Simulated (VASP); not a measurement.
Calculation: PBE GGA, VASP's PBE PAW potentials (set 64) (plane waves; VASP).

VASP ran on this input.

INCAR:
```
# general
SYSTEM  = TiSi2
PREC    = Accurate
ENCUT   = 300   # plane-wave cut-off (eV)
LREAL   = .False.
LASPH   = .True.   # aspherical one-centre terms

# electronic loop
EDIFF   = 1E-6
NELM    = 100
ALGO    = Normal
LMAXMIX = 4

# smearing
ISMEAR  = -1   # Fermi-Dirac
SIGMA   = 0.1

# functional
GGA     = PE   # PBE

# ions
IBRION  = 2
NSW     = 50
ISIF    = 2   # forces and stress, cell fixed
EDIFFG  = -0.03   # ionic stop

# output
LWAVE   = .False.
LCHARG  = .False.
```

### KPOINTS
```
Automatic
0
G
  10 10 9
0 0 0
```

**POSCAR**
```
TiSi2
1
    1.7695180000    -6.7761780000     0.0000000000
    1.7695180000     6.7761780000     0.0000000000
    0.0000000000     0.0000000000     3.5740830000
Ti Si
2 4
Direct
  0.8874180000   0.0913810000   0.7451550000
  0.1104930000   0.8849400000   0.2394340000
  0.5463330000   0.4373360000   0.7655460000
  0.4397780000   0.5583230000   0.2480120000
  0.2636240000   0.7697500000   0.7516380000
  0.7523530000   0.2582690000   0.2502160000
```

POTCAR, in this order: Ti_sv Si (PBE.64 set). Program: vasp_std.

At this cut-off the stress carries a Pulay error, which pulls relaxed volumes low.

### Question
Predict the energy per atom (σ→0), band gap (on the k-mesh).

### Answer

* **energy per atom (σ→0)**: -6.786 eV/atom
* **band gap (on the k-mesh)**: none (metal, semimetal or under 0.01 eV)

**OSZICAR**
```
...
   8 F= -.40742033E+02 E0= -.40715384E+02  d E =-.681059E-03
       N       E                     dE             d eps       ncg     rms          rms(c)
DAV:   1    -0.407419734952E+02    0.59611E-04   -0.94390E-03 25608   0.167E+00    0.246E-02
DAV:   2    -0.407420784260E+02   -0.10493E-03   -0.11878E-03 25704   0.283E-01    0.187E-02
DAV:   3    -0.407420777657E+02    0.66028E-06   -0.88789E-05 35200   0.118E-01    0.111E-02
DAV:   4    -0.407420760917E+02    0.16740E-05   -0.13492E-05 27968   0.460E-02    0.684E-03
DAV:   5    -0.407420757884E+02    0.30327E-06   -0.36524E-06 21120   0.224E-02
   9 F= -.40742076E+02 E0= -.40715433E+02  d E =-.723368E-03
```

The structure comes from a computed database's TiSi2 entry; how it stands against other phases isn't given here. In the starting cell atoms are displaced from their ideal sites. This run relaxes the ions in a fixed cell. The run is one of a series of settings (EDIFFG = -0.03, IBRION = 2, NSW = 50 against the base run), some of them coarse on purpose.
